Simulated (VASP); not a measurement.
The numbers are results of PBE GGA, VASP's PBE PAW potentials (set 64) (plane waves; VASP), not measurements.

A VASP calculation is set up with these files.

**INCAR**
```
ALGO = Normal
EDIFF = 1E-6
ENCUT = 520
GGA = PE
ICHARG = 11
ISMEAR = 0
LASPH = T
LCHARG = F
LMAXMIX = 6
LREAL = F
LWAVE = F
NELM = 100
PREC = Accurate
SIGMA = 0.05
SYSTEM = HgSe
```

**KPOINTS**
```
k-points along high-symmetry lines
15
Line-mode
Reciprocal
  0.000000   0.000000   0.000000 ! GAMMA
 -0.500000  -0.500000   0.000000 ! X

 -0.500000  -0.500000   0.000000 ! X
 -0.375000  -0.375000   0.250000 ! U

 -0.375000  -0.000000   0.375000 ! K
  0.000000   0.000000   0.000000 ! GAMMA

  0.000000   0.000000   0.000000 ! GAMMA
  0.000000   0.000000   0.500000 ! L

  0.000000   0.000000   0.500000 ! L
 -0.500000  -0.250000   0.250000 ! W

 -0.500000  -0.250000   0.250000 ! W
 -0.500000  -0.500000   0.000000 ! X
```

**POSCAR**
```
HgSe
1
    0.0000000000     3.1347137062     3.1347137062
    3.1347137062     0.0000000000     3.1347137062
    3.1347137062     3.1347137062     0.0000000000
Hg Se
1 1
Direct
  0.0000000000   0.0000000000   0.0000000000
  0.2500000000   0.2500000000   0.2500000000
```

POTCAR, in this order: Hg Se (PBE.64 set). Program: vasp_std. Read from the step before: CHGCAR.

What VASP printed:

OSZICAR:
```
       N       E                     dE             d eps       ncg     rms          rms(c)
DAV:   1     0.113278802254E+03    0.11328E+03   -0.85996E+03  2340   0.122E+03
DAV:   2     0.145591242751E+01   -0.11182E+03   -0.10642E+03  2660   0.281E+02
DAV:   3    -0.332505406035E+01   -0.47810E+01   -0.47311E+01  2710   0.585E+01
DAV:   4    -0.335429595058E+01   -0.29242E-01   -0.29160E-01  2600   0.460E+00
DAV:   5    -0.335447639905E+01   -0.18045E-03   -0.18044E-03  2775   0.339E-01
DAV:   6    -0.335447822939E+01   -0.18303E-05   -0.18303E-05  2620   0.311E-02
DAV:   7    -0.335447825459E+01   -0.25198E-07   -0.25199E-07  2001   0.332E-03
   1 F= -.33544783E+01 E0= -.33527659E+01  d E =-.342480E-02
```

OUTCAR:
```
 val. band max:        0.9159356026   @ k =   0.0000   0.0000   0.0000

 cond. band min:       0.9931285811   @ k =   0.0000   0.0000   0.0357



 k-point     1 :       0.0000    0.0000    0.0000
  band No.  band energies     occupation
      1     -11.9447      2.00000
      2      -5.7497      2.00000
      3      -5.7497      2.00000
      4      -5.7497      2.00000
      5      -5.1529      2.00000
      6      -5.1529      2.00000
      7      -0.1343      2.00000
      8       0.9159      1.49253
      9       0.9159      1.49253
     10       0.9159      1.49253
     11       6.5076      0.00000
     12       6.5076      0.00000
     13       6.5076      0.00000

 k-point     2 :      -0.0357   -0.0357    0.0000
  band No.  band energies     occupation
      1     -11.9387      2.00000
      2      -5.7491      2.00000
      3      -5.7456      2.00000
      4      -5.7456      2.00000
      5      -5.1545      2.00000
      6      -5.1518      2.00000
      7      -0.2558      2.00000
      8       0.8854      1.87342
      9       0.8854      1.87342
     10       1.0445      0.00294
     11       6.4104      0.00000
     12       6.5470      0.00000
     13       6.5470      0.00000

 k-point     3 :      -0.0714   -0.0714    0.0000
  band No.  band energies     occupation
      1     -11.9207      2.00000
      2      -5.7470      2.00000
      3      -5.7333      2.00000
      4      -5.7333      2.00000
      5      -5.1593      2.00000
      6      -5.1486      2.00000
      7      -0.5234      2.00000
      8       0.7969      1.99994
      9       0.7969      1.99994
     10       1.3319      0.00000
     11       6.1668      0.00000
     12       6.6623      0.00000
     13       6.6623      0.00000

 k-point     4 :      -0.1071   -0.1071    0.0000
  band No.  band energies     occupation
      1     -11.8916      2.00000
      2      -5.7426      2.00000
      3      -5.7132      2.00000
      4      -5.7132      2.00000
...
```

The density is held fixed in this step, so its total energy and stress have no physical meaning. Unless said otherwise, spin-orbit coupling is left out, though it shifts the bands of the heavy elements here.

The compound is HgSe in the zinc blende structure. It was relaxed first, which changed the volume by +10 %.
